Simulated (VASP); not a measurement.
Input:

```xyz
8
Lattice="6.8263 0.0000 0.0000 0.0000 6.8263 0.0000 0.0000 0.0000 4.1220" Properties=species:S:1:pos:R:3 pbc="T T T"
Ba     0.0000     6.8263     0.0000
Ba     3.4131     3.4131     4.1220
S      0.0000     3.4131     0.8545
S      3.4131     6.8263     3.2676
S      1.2333     2.1798     1.9818
S      4.6465     1.2333     2.1402
S      2.1798     5.5930     2.1402
S      5.5930     4.6465     1.9818
```

These are PBEsol GGA, VASP's PBE PAW potentials (set 64) (plane waves; VASP 6.6.1) values and carry that method's errors. Numerical set-up: 400 eV cut-off, 6×6×10 Γ-centred mesh, Gaussian smearing of 0.010 eV, potentials Ba_sv S.

Unless said otherwise, spin-orbit coupling is left out, though it shifts the bands of the heavy elements here.

Problem. What does the run give for the energy per atom (σ→0), band gap (on the k-mesh) with the smallest direct gap where there is one?

Solution. 
The band gap (on the k-mesh) comes out as 1.32 eV and the smallest direct gap (on the k-mesh) comes out as 1.32 eV. The energy per atom (σ→0) is -4.953 eV/atom.

The absolute energy has meaning only against runs of the same code, potentials and settings.

The compound is BaS3 in the sg113 structure. It was relaxed first.
